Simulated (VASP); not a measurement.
AlN (wurtzite): the PBEsol highest Γ mode (no LO-TO splitting) against the volume, with shape and ions relaxed at each volume; PBEsol's own equilibrium is at 10.458 Å³/atom. VASP (PAW), 520 eV cut-off, 10×10×6 Γ-centred mesh, Gaussian smearing of 0.010 eV, potentials Al N.  Fit ln ω as a straight line in ln V.

```
V (Å³/atom)  ln(ω/cm⁻¹)
-----------  ----------
9.203            6.7175
9.517            6.6805
9.831            6.6436
10.145           6.6079
10.458           6.5738
10.772           6.5410
```

Problem. Fit the rows as the text says and predict the value at 11.086.

Solution. The slope is -1.12, a mode Grüneisen parameter of 1.12. The line misses the rows by up to 0.0005 and gives 6.5085 at 11.086. The run gave 6.5103, +0.0018 from the line.

Left out are failed runs and those whose mesh is unfit for this quantity.

The compound is AlN in the wurtzite structure.
